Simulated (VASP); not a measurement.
Level of theory: PBEsol GGA, VASP's PBE PAW potentials (set 64) (plane waves; VASP).

Input for VASP

KPOINTS:
```
Automatic mesh
0
Gamma
7 7 7
0 0 0
```

**POSCAR**
```
LiC
1
   -1.7880165473     2.4015161959     2.6528838054
    1.7880165473    -2.4015161959     2.6528838054
    1.7880165473     2.4015161959    -2.6528838054
Li C
2 2
Direct
  0.7389051985   0.2389051985   0.5000000000
  0.2610948015   0.7610948015   0.5000000000
  0.8689617678   0.0000000000   0.8689617678
  0.1310382322   0.0000000000   0.1310382322
```

**INCAR**
```
ALGO = Normal
EDIFF = 1E-7
ENCUT = 650
GGA = PS
IBRION = 6
ISIF = 3
ISMEAR = 0
LASPH = T
LCHARG = F
LREAL = F
LWAVE = F
NELM = 100
NFREE = 2
NSW = 1
POTIM = 0.015
PREC = Accurate
SIGMA = 0.05
SYSTEM = LiC
```

POTCAR, in this order: Li_sv C (PBE.64 set). Program: vasp_std.

The resulting files:

OUTCAR:
```


   1 f  =   56.488828 THz   354.929771 2PiTHz 1884.264466 cm-1   233.618914 meV

   2 f  =   14.037384 THz    88.199484 2PiTHz  468.236725 cm-1    58.053929 meV

   3 f  =   12.974249 THz    81.519614 2PiTHz  432.774379 cm-1    53.657160 meV

   4 f  =   12.385616 THz    77.821123 2PiTHz  413.139691 cm-1    51.222770 meV

   5 f  =   11.264337 THz    70.775920 2PiTHz  375.737853 cm-1    46.585536 meV

   6 f  =   11.182238 THz    70.260072 2PiTHz  372.999303 cm-1    46.245999 meV

   7 f  =   10.377296 THz    65.202477 2PiTHz  346.149351 cm-1    42.917030 meV

   8 f  =    9.392266 THz    59.013350 2PiTHz  313.292283 cm-1    38.843275 meV

   9 f  =    8.678927 THz    54.531304 2PiTHz  289.497831 cm-1    35.893140 meV

  10 f/i=    0.004249 THz     0.026695 2PiTHz    0.141717 cm-1     0.017571 meV

  11 f/i=    0.004504 THz     0.028300 2PiTHz    0.150241 cm-1     0.018627 meV

  12 f/i=    0.006858 THz     0.043091 2PiTHz    0.228765 cm-1     0.028363 meV

 ELASTIC MODULI CONTR FROM IONIC RELAXATION (kBar)
 Direction    XX          YY          ZZ          XY          YZ          ZX
 --------------------------------------------------------------------------------
 XX         -22.3484     73.4507     14.2690     -0.0000      0.0000      0.0000
 YY          73.4507  -3651.6859     47.3041      0.0000      0.0000     -0.0000
 ZZ          14.2690     47.3041    -11.7125      0.0000     -0.0000     -0.0000
 XY          -0.0000      0.0000      0.0000     -2.2381     -0.0000     -0.0000
 YZ           0.0000      0.0000     -0.0000     -0.0000   -149.0125      0.0000
 ZX           0.0000     -0.0000     -0.0000     -0.0000      0.0000    -59.1178
 --------------------------------------------------------------------------------

 TOTAL ELASTIC MODULI (kBar)
 Direction    XX          YY          ZZ          XY          YZ          ZX
 --------------------------------------------------------------------------------
 XX         788.2098     86.5163    157.7488     -0.0000      0.0000      0.0000
 YY          86.5163   1688.6142    140.2558      0.0000      0.0000     -0.0000
 ZZ         157.7488    140.2558    874.2654      0.0000     -0.0000     -0.0000
 XY          -0.0000      0.0000      0.0000    172.3148     -0.0000     -0.0000
 YZ           0.0000      0.0000     -0.0000     -0.0000    231.5366      0.0000
 ZX           0.0000     -0.0000     -0.0000     -0.0000      0.0000    263.4711
 --------------------------------------------------------------------------------
```
(Selected blocks of OUTCAR.)

The structure comes from a computed database's LiC entry (Immm); how it stands against other phases isn't given here. It was relaxed first.
